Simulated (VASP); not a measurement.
A 1×1 slab of Cu (fcc) (100) against its thickness and the width of the vacuum, ions relaxed. Calculation: PBE GGA, VASP's PBE PAW potentials (set 64) (plane waves; VASP).

Slab and bulk use different k-meshes, so the surface energy is good to a few per cent at best.

| slab and vacuum | surface energy (J/m²) | work function (eV) |
|---|---|---|
| 6 layers, 4 Å | … | … |
| 6 layers, 6 Å | 1.41 | 4.36 |
| 6 layers, 8 Å | 1.41 | 4.46 |
| 6 layers, 10 Å | 1.41 | 4.47 |
| 2 layers, 15 Å | 1.45 | 4.58 |
| 3 layers, 15 Å | 1.44 | 4.63 |
| 4 layers, 15 Å | 1.44 | 4.48 |
| 5 layers, 15 Å | 1.41 | 4.46 |
| 6 layers, 15 Å | 1.41 | 4.47 |
| 7 layers, 15 Å | 1.40 | 4.55 |
| 9 layers, 15 Å | 1.41 | 4.52 |
| 11 layers, 15 Å | … | … |
| 6 layers, 20 Å | 1.40 | 4.47 |
| 6 layers, 30 Å | 1.40 | 4.47 |

### Question
What belongs in the gaps?

### Answer

- 6 layers, 4 Å, surface energy (J/m²): 1.30
- 6 layers, 4 Å, work function (eV): 3.49
- 11 layers, 15 Å, surface energy (J/m²): 1.40
- 11 layers, 15 Å, work function (eV): 4.50

Runs of the series that failed, ran out of time, didn't relax or are held back are left out.

The cell is a thin slab with vacuum, built from Cu (fcc).
